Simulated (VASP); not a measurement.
VASP runs on RuSe (a trial cell in the CsCl structure, space group Pm-3m) share one base input (PBE GGA, plane waves, VASP's PBE PAW potentials (set 64)) and change the settings named in each case.

**POSCAR**
```
RuSe
1
    2.9937560000     0.0000000000     0.0000000000
    0.0000000000     2.9937560000     0.0000000000
    0.0000000000     0.0000000000     2.9937560000
Ru Se
1 1
Direct
  0.0000000000   0.0000000000   0.0000000000
  0.5000000000   0.5000000000   0.5000000000
```

**KPOINTS**
```
Regular mesh
0
gamma
  8 8 8
0 0 0
```

### INCAR
```
SYSTEM = RuSe
PREC = Accurate
ENCUT = 400
EDIFF = 1E-6
NELM = 100
ALGO = Normal
LREAL = .FALSE.
LASPH = .TRUE.
ISMEAR = 0
SIGMA = 0.05
GGA = PE
LMAXMIX = 4
LWAVE = .FALSE.
LCHARG = .FALSE.
ISIF = 2
```

POTCAR, in this order: Ru_pv Se (PBE.64 set). Program: vasp_std.

```json
[
 {"change": "base run", "E(σ→0) (eV/atom)": "-5.9117", "pressure (GPa)": "32.34", "−TS (eV)": "-0.0028", "irreducible k-points": "35"},
 {"change": "KPOINTS 4×4×4 Monkhorst-Pack mesh", "E(σ→0) (eV/atom)": "-5.8837", "pressure (GPa)": "30.44", "−TS (eV)": "-0.0071", "irreducible k-points": "4"},
 {"change": "KPOINTS 5×5×5 Monkhorst-Pack mesh", "E(σ→0) (eV/atom)": "-5.9106", "pressure (GPa)": "31.10", "−TS (eV)": "-0.0053", "irreducible k-points": "10"},
 {"change": "KPOINTS 6×6×6 Monkhorst-Pack mesh", "E(σ→0) (eV/atom)": "-5.8717", "pressure (GPa)": "31.88", "−TS (eV)": "-0.0078", "irreducible k-points": "10"},
 {"change": "KPOINTS 9×9×9 Monkhorst-Pack mesh", "E(σ→0) (eV/atom)": "-5.9003", "pressure (GPa)": "32.29", "−TS (eV)": "-0.0036", "irreducible k-points": "35"}
]
```

The energy does not settle steadily as the mesh grows: it is -5.9106 eV/atom at 5×5×5, -5.8717 at 6×6×6 and -5.9003 at 9×9×9, against -5.9117 on the Γ-centred 8×8×8 mesh of the base run. At this smearing of 0.05 eV, none of these meshes is shown to be converged to a few meV per atom. All runs are without spin polarisation.

Left out are runs that ran out of time, are held back, or changed the cell or the kind of run, fixed moments of cells without a moment, rows past the twelfth, gaps on odd meshes, pressures of charged cells and columns that move by less than the noise.

The structure was generated: RuSe was put into the CsCl type (Pm-3m), which need not be its known phase. The cell was not relaxed at this level.
